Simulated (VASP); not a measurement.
Level of theory: PBE GGA, VASP's PBE PAW potentials (set 64) (plane waves; VASP 6.6.1).

A VASP calculation is set up with these files.

File POSCAR:
```
Sr(ZnSb)2
1.0
  4.5128600000   0.0000000000   0.0000000000
 -2.2564300000   3.9082510000   0.0000000000
  0.0000000000   0.0000000000   7.7399000000
Sr Zn Sb
1 2 2
direct
  0.0000000000   0.0000000000   0.0000000000
  0.6666670000   0.3333330000   0.3661500000
  0.3333330000   0.6666670000   0.6338500000
  0.3333330000   0.6666670000   0.2720300000
  0.6666670000   0.3333330000   0.7279700000
```

KPOINTS:
```
Regular mesh
0
Gamma
 7 7 4
0 0 0
```

**INCAR**
```
SYSTEM = Sr(ZnSb)2
PREC = Accurate; ENCUT = 400; LREAL = F
LASPH = T; NELECT = 43.98
EDIFF = 1E-6; NELM = 100; ALGO = Normal
LMAXMIX = 4
ISMEAR = 0; SIGMA = 0.05
GGA = PE
ISIF = 2
LWAVE = F; LCHARG = F
```

POTCAR, in this order: Sr_sv Zn Sb (PBE.64 set). Program: vasp_std.

Output of the run:

File OUTCAR:
```
 ion  position               nearest neighbor table
   1  0.000  0.000  0.000-   4 3.35   5 3.35   4 3.35   5 3.35   5 3.35   4 3.35   2 3.85   3 3.85
                             3 3.85   2 3.85   3 3.85   2 3.85
   2  0.667  0.333  0.366-   4 2.71   4 2.71   4 2.71   5 2.80   1 3.85   1 3.85   1 3.85
   3  0.333  0.667  0.634-   5 2.71   5 2.71   5 2.71   4 2.80   1 3.85   1 3.85   1 3.85
   4  0.333  0.667  0.272-   2 2.71   2 2.71   2 2.71   3 2.80   1 3.35   1 3.35   1 3.35
   5  0.667  0.333  0.728-   3 2.71   3 2.71   3 2.71   2 2.80   1 3.35   1 3.35   1 3.35
  LATTYP: Found a hexagonal cell.
 ALAT       =     4.5128600000
 C/A-ratio  =     1.7150764704
 Subroutine PRICEL returns:
 Original cell was already a primitive cell.
 Subroutine GETGRP returns: Found 12 space group operations
The static configuration has the point symmetry D_3d.
The dynamic configuration has the point symmetry D_3d.
 Subroutine INISYM returns: Found 12 space group operations
 Subroutine IBZKPT returns following result:
 Found     28 irreducible k-points:

 Following reciprocal coordinates:
            Coordinates               Weight
  0.000000  0.000000  0.000000      1.000000
  0.142857  0.000000  0.000000      6.000000
  0.285714  0.000000  0.000000      6.000000
  0.428571  0.000000  0.000000      6.000000
  0.142857  0.142857  0.000000      6.000000
  0.285714  0.142857  0.000000     12.000000
  0.428571  0.142857  0.000000      6.000000
  0.285714  0.285714  0.000000      6.000000
  0.000000  0.000000  0.250000      2.000000
  0.142857  0.000000  0.250000      6.000000
  0.000000  0.142857  0.250000      6.000000
  0.285714  0.000000  0.250000      6.000000
  0.000000  0.285714  0.250000      6.000000
  0.428571  0.000000  0.250000      6.000000
  0.000000  0.428571  0.250000      6.000000
  0.142857  0.142857  0.250000     12.000000
  0.285714  0.142857  0.250000     12.000000
 -0.142857  0.428571  0.250000     12.000000
  0.428571  0.142857  0.250000     12.000000
  0.285714  0.285714  0.250000     12.000000
  0.000000  0.000000  0.500000      1.000000
  0.142857  0.000000  0.500000      6.000000
  0.285714  0.000000  0.500000      6.000000
  0.428571  0.000000  0.500000      6.000000
  0.142857  0.142857  0.500000      6.000000
  0.285714  0.142857  0.500000     12.000000
  0.428571  0.142857  0.500000      6.000000
  0.285714  0.285714  0.500000      6.000000
   k-points           NKPTS =     28   k-points in BZ     NKDIM =     28   number of bands    NBANDS=     26
   number of dos      NEDOS =    301   number of ions     NIONS =      5
   total plane-waves  NPLWV =  45000
   dimension x,y,z NGX =    30 NGY =   30 NGZ =   50
   dimension x,y,z NGXF=    60 NGYF=   60 NGZF=  100
   ions per type =               1   2   2
   PREC   = accura    normal or accurate (medium, high low for compatibility)
   ISTART =      0    job   : 0-new  1-cont  2-samecut
   ICHARG =      2    charge: 1-file 2-atom 10-const
   ISPIN  =      1    spin polarized calculation?
   LNONCOLLINEAR =      F non collinear calculations
   LSORBIT =      F    spin-orbit coupling
   INIWAV =      1    electr: 0-lowe 1-rand  2-diag
   ENCUT  =  400.0 eV  29.40 Ry    5.42 a.u.   7.36  7.36 12.62*2*pi/ulx,y,z
   NELM   =    100;   NELMIN=  2; NELMDL= -5     # of ELM steps
   EDIFF  = 0.1E-05   stopping-criterion for ELM
   LREAL  =      F    real-space projection
   NLSPLINE    = F    spline interpolate recip. space projectors
   LMAXMIX     =    4 max onsite mixed and CHGCAR
   VOSKOWN=      0    Vosko Wilk Nusair interpolation
   EDIFFG = 0.1E-04   stopping-criterion for IOM
   NSW    =      0    number of steps for IOM
   NBLOCK =      1;   KBLOCK =      1    inner block; outer block
   IBRION =     -1    ionic relax: 0-MD 1-quasi-New 2-CG
   NFREE  =      0    steps in history (QN), initial steepest desc. (CG)
   ISIF   =      2    stress and relaxation
...
```

**OSZICAR**
```
       N       E                     dE             d eps       ncg     rms          rms(c)
DAV:   1     0.259371460286E+03    0.25937E+03   -0.16439E+04  1456   0.139E+03
DAV:   2     0.738829552172E+01   -0.25198E+03   -0.24839E+03  1524   0.332E+02
DAV:   3    -0.145396233888E+02   -0.21928E+02   -0.21597E+02  1722   0.102E+02
DAV:   4    -0.152700772755E+02   -0.73045E+00   -0.72944E+00  2526   0.146E+01
DAV:   5    -0.152766195094E+02   -0.65422E-02   -0.65402E-02  1822   0.135E+00    0.177E+01
DAV:   6    -0.146207303723E+02    0.65589E+00   -0.32754E+00  1772   0.291E+01    0.945E+00
DAV:   7    -0.146097114117E+02    0.11019E-01   -0.98745E-01  1582   0.844E+00    0.266E+00
DAV:   8    -0.146104985569E+02   -0.78715E-03   -0.36594E-02  1924   0.195E+00    0.855E-01
DAV:   9    -0.146088719370E+02    0.16266E-02   -0.14617E-02  1588   0.707E-01    0.195E-01
DAV:  10    -0.146090940379E+02   -0.22210E-03   -0.17248E-03  1652   0.202E-01    0.473E-02
DAV:  11    -0.146091642532E+02   -0.70215E-04   -0.15505E-04  2284   0.737E-02    0.240E-02
DAV:  12    -0.146092097038E+02   -0.45451E-04   -0.50310E-05  1552   0.335E-02    0.763E-03
DAV:  13    -0.146092170753E+02   -0.73715E-05   -0.71154E-06  1432   0.131E-02    0.364E-03
DAV:  14    -0.146092179164E+02   -0.84113E-06   -0.16632E-06  1116   0.672E-03
   1 F= -.14609218E+02 E0= -.14608797E+02  d E =-.842121E-03
```

OUTCAR:
```
------------------------ aborting loop because EDIFF is reached ----------------------------------------
  FORCE on cell =-STRESS in cart. coord.  units (eV):
  Direction    XX          YY          ZZ          XY          YZ          ZX
  --------------------------------------------------------------------------------------
  Total        0.9103119      0.9103117      0.4389185      0.0000000      0.0000000      0.0000000
  in kB       10.6839329     10.6839307      5.1513947      0.0000000      0.0000000      0.0000000
  external PRESSURE =       8.8397528 kB  Pullay stress =       0.0000000 kB
  volume of cell :      136.51
      direct lattice vectors                 reciprocal lattice vectors
     4.512860000  0.000000000  0.000000000     0.221588970  0.127934465  0.000000000
    -2.256430000  3.908251000  0.000000000     0.000000000  0.255868930  0.000000000
     0.000000000  0.000000000  7.739900000     0.000000000  0.000000000  0.129200636
 POSITION                                       TOTAL-FORCE (eV/Angst)
 -----------------------------------------------------------------------------------
      0.00000      0.00000      0.00000         0.000000      0.000000     -0.000000
      2.25643      1.30275      2.83396        -0.000000      0.000000     -0.008032
     -0.00000      2.60550      4.90594        -0.000000      0.000000      0.008032
     -0.00000      2.60550      2.10548         0.000000      0.000000     -0.104012
      2.25643      1.30275      5.63442         0.000000      0.000000      0.104012
 -----------------------------------------------------------------------------------
    total drift:                                0.000000      0.000000      0.000000
  FREE ENERGIE OF THE ION-ELECTRON SYSTEM (eV)
  ---------------------------------------------------
  free  energy   TOTEN  =       -14.6092179164 eV

  energy  without entropy=      -14.6083757957  energy(sigma->0) =      -14.60879686
```
(Selected blocks of OUTCAR.)

The cell is charged, with a uniform compensating background.

The structure comes from a computed database's SrZn2Sb2 entry (P-3m1); how it stands against other phases isn't given here. The cell was not relaxed at this level. The run is one of a series of settings (ISMEAR = 0, NELECT = 43.98, SIGMA = 0.05 against the base run), some of them coarse on purpose.
